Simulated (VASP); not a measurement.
# AlGaAs2 (R-3m) in VASP: single point with r2SCAN

Aim: the single point of AlGaAs2 with r2SCAN.

Program: VASP 6.6.1. These are calculated values, not measurements. Logs are shortened: lines on timing, memory, paths and dates and some standing lists are left out, and cuts for length are marked.

**1. The cell of the first run**

Symmetry: R-3m, No. 166, trigonal system. The conventional cell has a = 3.717 Å, b = 3.717 Å, c = 18.707 Å, α = 90.00°, β = 90.00°, γ = 120.00°. Al (site symmetry -3m) has 6 As at 2.63 Å within 3.5 Å. Within 3.5 Å of Ga (site symmetry -3m) lie 6 As at 2.68 Å. Within 3.5 Å of As (site symmetry 3m) lie 3 Al at 2.63 Å and 3 Ga at 2.68 Å.

**2. Single point, r2SCAN**

Input file POSCAR:

```
AlGaAs2
1.0
    1.8584258963      1.0729626915      6.2356433369
   -1.8584258963      1.0729626915      6.2356433369
    0.0000000000     -2.1459253830      6.2356433369
Al Ga As
1 1 2
Direct
    1.0000000000      0.0000000000      0.0000000000
    0.5000000000      0.5000000000      0.5000000000
    0.2522549748      0.2522549748      0.2522549748
    0.7477450252      0.7477450252      0.7477450252
```

Input file INCAR.step1:

```
ALGO = Normal
EDIFF = 1E-5
ENCUT = 550
GGA = PE
GGA_COMPAT = F
ISMEAR = -1
LASPH = T
LCHARG = F
LREAL = F
LWAVE = T
NBANDS = 21
NELM = 120
PREC = Accurate
SIGMA = 0.02
```

Input file INCAR.step2:

```
ALGO = Normal
EDIFF = 1E-6
ENCUT = 550
GGA_COMPAT = F
ISIF = 2
ISMEAR = -1
ISTART = 1
LASPH = T
LCHARG = F
LMIXTAU = T
LREAL = F
LWAVE = F
METAGGA = R2SCAN
NBANDS = 21
NELM = 120
PREC = Accurate
SIGMA = 0.02
```

Input file KPOINTS:

```
k-points
0
Gamma
  6 6 6
```

Potentials or basis: VASP PAW PBE potentials, release 64 (Al, Ga_d, As).

Started as:

```
> cat potpaw_PBE.64/Al/POTCAR potpaw_PBE.64/Ga_d/POTCAR potpaw_PBE.64/As/POTCAR > POTCAR
> cp INCAR.step1 INCAR
> mpirun -np 1 vasp_std > vasp.out
> cp INCAR.step2 INCAR
> mpirun -np 1 vasp_std > vasp.out
```

OUTCAR:

```text
EDIFF = 1E-6
   ENCUT = 550
   ISIF = 2
   ISMEAR = -1
   ISTART = 1
   LASPH = T
   LREAL = F
   METAGGA = R2SCAN
   NELM = 120
   PREC = Accurate

 ion  position               nearest neighbor table
   1  0.000  0.000  0.000-   4 2.63   4 2.63   3 2.63   3 2.63   4 2.63   3 2.63
   2  0.500  0.500  0.500-   3 2.68   3 2.68   4 2.68   4 2.68   3 2.68   4 2.68
   3  0.252  0.252  0.252-   1 2.63   1 2.63   1 2.63   2 2.68   2 2.68   2 2.68
   4  0.748  0.748  0.748-   1 2.63   1 2.63   1 2.63   2 2.68   2 2.68   2 2.68

  LATTYP: Found a trigonal (rhomboedric) cell.
 ALAT       =     6.5945616666
 COS(alpha) =     0.8411641157

  Lattice vectors:

 A1 = (   1.8584258963,   1.0729626915,   6.2356433369)
 A2 = (  -1.8584258963,   1.0729626915,   6.2356433369)
 A3 = (   0.0000000000,  -2.1459253830,   6.2356433369)

Analysis of symmetry for initial positions (statically):
=====================================================================
 Subroutine PRICEL returns:
 Original cell was already a primitive cell.

 Routine SETGRP: Setting up the symmetry group for a
 trigonal (rhombohedral) supercell.

 Subroutine GETGRP returns: Found 12 space group operations
 (whereof 12 operations were pure point group operations)
 out of a pool of 12 trial point group operations.

The static configuration has the point symmetry D_3d.

Analysis of symmetry for dynamics (positions and initial velocities):
=====================================================================
 Subroutine PRICEL returns:
 Original cell was already a primitive cell.

 Routine SETGRP: Setting up the symmetry group for a
 trigonal (rhombohedral) supercell.

 Subroutine GETGRP returns: Found 12 space group operations
 (whereof 12 operations were pure point group operations)
 out of a pool of 12 trial point group operations.

The dynamic configuration has the point symmetry D_3d.

 Subroutine INISYM returns: Found 12 space group operations
 (whereof 12 operations are pure point group operations),
 and found     1 'primitive' translations

----------------------------------------------------------------------------------------

                                     Primitive cell

  volume of cell :      74.6040

  direct lattice vectors                    reciprocal lattice vectors
     1.858425896  1.072962691  6.235643337     0.269044895  0.155333143  0.053456126
    -1.858425896  1.072962691  6.235643337    -0.269044895  0.155333143  0.053456126
     0.000000000 -2.145925383  6.235643337     0.000000000 -0.310666285  0.053456126

  length of vectors
     6.594561667  6.594561667  6.594561667     0.315231816  0.315231816  0.315231816

  position of ions in fractional coordinates (direct lattice)
     0.000000000  0.000000000  0.000000000
     0.500000000  0.500000000  0.500000000
     0.252254975  0.252254975  0.252254975
     0.747745025  0.747745025  0.747745025

  ion indices of the primitive-cell ions
   primitive index   ion index
                 1           1
                 2           2
                 3           3
                 4           4

----------------------------------------------------------------------------------------

 KPOINTS: k-points

Automatic generation of k-mesh.
 Grid dimensions read from file:
 generate k-points for:    6    6    6

 Generating k-lattice:

  Cartesian coordinates                     Fractional coordinates (reciprocal lattice)
     0.044840816  0.025888857  0.008909354     0.166666667  0.000000000  0.000000000
    -0.044840816  0.025888857  0.008909354     0.000000000  0.166666667  0.000000000
     0.000000000 -0.051777714  0.008909354     0.000000000  0.000000000  0.166666667

  Length of vectors
     0.052538636  0.052538636  0.052538636

  Shift w.r.t. Gamma in fractional coordinates (k-lattice)
     0.000000000  0.000000000  0.000000000

 Subroutine IBZKPT returns following result:
 ===========================================

 Found     32 irreducible k-points:

 Following reciprocal coordinates:
            Coordinates               Weight
  0.000000  0.000000  0.000000      1.000000
  0.166667  0.000000 -0.000000      6.000000
  0.333333  0.000000 -0.000000      6.000000
  0.500000  0.000000  0.000000      3.000000
  0.166667  0.166667 -0.000000      6.000000
  0.333333  0.166667 -0.000000     12.000000
[... 16 lines left out ...]
  0.500000  0.500000  0.166667      6.000000
 -0.333333  0.500000  0.166667     12.000000
 [... further k-points ...]
   k-points           NKPTS =     32   k-points in BZ     NKDIM =     32   number of bands    NBANDS=     21
   number of dos      NEDOS =    301   number of ions     NIONS =      4
   total plane-waves  NPLWV = 125000
   dimension x,y,z NGX =    50 NGY =   50 NGZ =   50
   dimension x,y,z NGXF=   100 NGYF=  100 NGZF=  100
   ions per type =               1   1   2
   NGX,Y,Z   is equivalent  to a cutoff of  12.60, 12.60, 12.60 a.u.
   NGXF,Y,Z  is equivalent  to a cutoff of  25.21, 25.21, 25.21 a.u.
 SYSTEM =  unknown system
   PREC   = accura    normal or accurate (medium, high low for compatibility)
   ISTART =      1    job   : 0-new  1-cont  2-samecut
   ICHARG =      0    charge: 1-file 2-atom 10-const
   ISPIN  =      1    spin polarized calculation?
   LNONCOLLINEAR =      F non collinear calculations
   LSORBIT =      F    spin-orbit coupling
   LASPH  =      T    aspherical Exc in radial PAW
   ENCUT  =  550.0 eV  40.42 Ry    6.36 a.u.  12.61 12.61 12.61*2*pi/ulx,y,z
   NELM   =    120;   NELMIN=  2; NELMDL=  0     # of ELM steps
   EDIFF  = 0.1E-05   stopping-criterion for ELM
   LREAL  =      F    real-space projection
   EDIFFG = 0.1E-04   stopping-criterion for IOM
   NSW    =      0    number of steps for IOM
   IBRION =     -1    ionic relax: 0-MD 1-quasi-New 2-CG
   NFREE  =      0    steps in history (QN), initial steepest desc. (CG)
   ISIF   =      2    stress and relaxation
   ISYM   =      2    0-nonsym 1-usesym 2-fastsym
   POTIM  = 0.5000    time-step for ionic-motion
   TEBEG  =    0.0;   TEEND  =   0.0 temperature during run
   PSTRESS=    0.0 pullay stress
   NELECT =      26.0000    total number of electrons
   NUPDOWN=      -1.0000    fix difference up-down
   EMIN   =  10.00;   EMAX   =-10.00  energy-range for DOS
   EFERMI =   0.00;   METHOD = LEGACY
   ISMEAR =    -1;   SIGMA  =   0.02  broadening in eV -4-tet -1-fermi 0-gaus
   EFERMI_NEDOS =   21; number of points for ismear=-14 and -15
   IALGO  =     38    algorithm
   IMIX   =      4    mixing-type and parameters
     AMIX     =   0.40;   BMIX     =  1.00
     AMIX_MAG =   1.60;   BMIX_MAG =  1.00
  volume/ion in A,a.u.               =      18.65       125.86
  Fermi-wavevector in a.u.,A,eV,Ry     =   1.152069  2.177095 18.058509  1.327263
  Thomas-Fermi vector in A             =   2.288722
   LORBIT       =      0    0 simple, 1 ext, 2 COOP (PROOUT), +10 PAW based schemes
   METAGGA = R2SCAN    functional components
   LHFCALC =     F    Hartree Fock is set to
   AEXX    =    0.0000 exact exchange contribution
   IVDW    =     0    specifies the selected vdW correction
   LEPSILON=     F    determine dielectric tensor
   LRPA    =     F    only Hartree local field effects (RPA)
 non-spin polarized calculation
  energy-cutoff  :      550.00
  volume of cell :       74.60
 maximum number of plane-waves:      2202
   NGX = 25   NGY = 25   NGZ = 25

 number of electron      25.9999999 magnetization

 Free energy of the ion-electron system (eV)
  ---------------------------------------------------
  ext. energy  EPLUGINS =         0.00000000
  ---------------------------------------------------
  free energy    TOTEN  =       -48.14988147 eV

  energy without entropy =      -48.14606648  energy(sigma->0) =      -48.14797397

 E-fermi :   5.7507     XC(G=0): -11.1160

 val. band max:        5.7387194003   @ k =   0.5000   0.5000   0.0000
 cond. band min:       5.7536416011   @ k =   0.3333   0.3333  -0.0000
 fundamental gap:      0.0149222008
 Fermi energy:         5.7507001817

 k-point     1 :       0.0000    0.0000    0.0000
  band No.  band energies     occupation
      1      -9.5690      2.00000
      2      -9.5690      2.00000
      3      -9.5343      2.00000
      4      -9.5127      2.00000
      5      -9.5127      2.00000
      6      -8.0456      2.00000
[... 13 lines left out ...]
     20      12.9881      0.00000
     21      12.9881      0.00000

 k-point     2 :       0.1667    0.0000   -0.0000
  band No.  band energies     occupation
      1      -9.5953      2.00000
      2      -9.5640      2.00000
      3      -9.5281      2.00000
      4      -9.5174      2.00000
      5      -9.5085      2.00000
      6      -7.6733      2.00000
[... 13 lines left out ...]
     20      13.2215      0.00000
     21      13.6319      0.00000

 k-point     3 :       0.3333    0.0000   -0.0000
  band No.  band energies     occupation
      1      -9.6481      2.00000
      2      -9.5596      2.00000
      3      -9.5320      2.00000
      4      -9.5081      2.00000
      5      -9.4944      2.00000
      6      -6.6122      2.00000
[... 13 lines left out ...]
     20      13.2127      0.00000
     21      14.3156      0.00000
[... 457 lines left out ...]
 k-point    23 :       0.5000    0.5000    0.1667
  band No.  band energies     occupation
      1      -9.6489      2.00000
      2      -9.5594      2.00000
      3      -9.5320      2.00000
      4      -9.5074      2.00000
      5      -9.4944      2.00000
      6      -6.2455      2.00000
[... 13 lines left out ...]
     20      15.4211      0.00000
     21      15.8628      0.00000

 k-point    24 :      -0.3333    0.5000    0.1667
  band No.  band energies     occupation
      1      -9.6531      2.00000
      2      -9.5781      2.00000
      3      -9.5269      2.00000
      4      -9.5048      2.00000
      5      -9.4925      2.00000
      6      -5.4441      2.00000
[... 13 lines left out ...]
     20      14.3441      0.00000
     21      15.1105      0.00000

 [... further k-points ...]

------------------------ aborting loop because EDIFF is reached ----------------------------------------

  FORCE on cell =-STRESS in cart. coord.  units (eV):
  Direction    XX          YY          ZZ          XY          YZ          ZX
  --------------------------------------------------------------------------------------
  -------------------------------------------------------------------------------------
  Total       -0.2072699     -0.2072699      0.5675515      0.0000000      0.0000000     -0.0000000
  in kB       -4.4512755     -4.4512755     12.1885894      0.0000000      0.0000000     -0.0000000
  external PRESSURE =       1.0953461 kB  Pullay stress =       0.0000000 kB

 VOLUME and BASIS-vectors are now :
 -----------------------------------------------------------------------------
  energy-cutoff  :      550.00
  volume of cell :       74.60
      direct lattice vectors                 reciprocal lattice vectors
     1.858425896  1.072962691  6.235643337     0.269044895  0.155333143  0.053456126
    -1.858425896  1.072962691  6.235643337    -0.269044895  0.155333143  0.053456126
     0.000000000 -2.145925383  6.235643337     0.000000000 -0.310666285  0.053456126

 POSITION                                       TOTAL-FORCE (eV/Angst)
 -----------------------------------------------------------------------------------
      0.00000      0.00000      0.00000         0.000000     -0.000000      0.000000
      0.00000      0.00000      9.35347        -0.000000     -0.000000      0.000000
      0.00000      0.00000      4.71892         0.000000      0.000000     -0.020756
      0.00000      0.00000     13.98801         0.000000     -0.000000      0.020756
 -----------------------------------------------------------------------------------
    total drift:                                0.000000      0.000000      0.000000

  FREE ENERGIE OF THE ION-ELECTRON SYSTEM (eV)
  ---------------------------------------------------
  free  energy   TOTEN  =       -48.1498814653 eV

  energy  without entropy=      -48.1460664832  energy(sigma->0) =      -48.14797397
```

Run time: 7.6 min. Hardware: 1 thread of Intel Xeon 8481C, shared host; peak memory 0.42 GiB.

What came out:

```yaml
Free_energy: -48.1499 eV
Pressure: 0.1 GPa
Largest_force: 0.021 eV/Å
Band_gap_on_the_k_mesh: zero (bands 13 and 14 overlap by 1.26 eV)
```

Forces on the atoms (eV/Å):
```
Al   0.000  0.000  0.000
Ga   0.000  0.000  0.000
As   0.000  0.000 -0.021
As   0.000  0.000  0.021
```

Caveat: the PAW data sets were made with another functional, which shifts forces and pressure a little.
